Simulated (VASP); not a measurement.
```xyz
2
Lattice="1.4771 -2.5584 0.0000 1.4771 2.5584 0.0000 0.0000 0.0000 4.9258" Properties=species:S:1:pos:R:3 pbc="T T T"
Zr     1.4771     0.8528     1.2315
Zr     1.4771    -0.8528     3.6944
```

The numbers are results of PBE GGA, VASP's PBE PAW potentials (set 64) (plane waves; VASP), not measurements. Settings: 500 eV cut-off, 14×14×8 Γ-centred mesh, first-order Methfessel-Paxton smearing of 0.10 eV, potentials Zr_sv.

Energy and stress use the plane-wave basis of the starting cell.

Problem. The ions, cell shape and volume at an external pressure of 45.0 GPa are relaxed. What does this cell relax into?

Solution. 
```xyz
2
Lattice="1.4224 -2.4637 0.0000 1.4224 2.4637 0.0000 0.0000 0.0000 4.9068" Properties=species:S:1:pos:R:3 pbc="T T T"
Zr     1.4224     0.8212     1.2267
Zr     1.4224    -0.8212     3.6801
```
Space group P6_3/mmc (194), at a tolerance of 0.03 Å.

Problem. How do energy and volume change from the first to the last step?

Solution. The energy (σ→0) changes by +329.2 meV/atom and the volume by -7.6 %, in 12 ionic steps.

The crystal is elemental Zr in the hcp structure. This run relaxes it under an external pressure of 45 GPa, where hcp is not the stable phase: zirconium is bcc at such pressures. Symmetry was kept, so distortions that lower it aren't found.
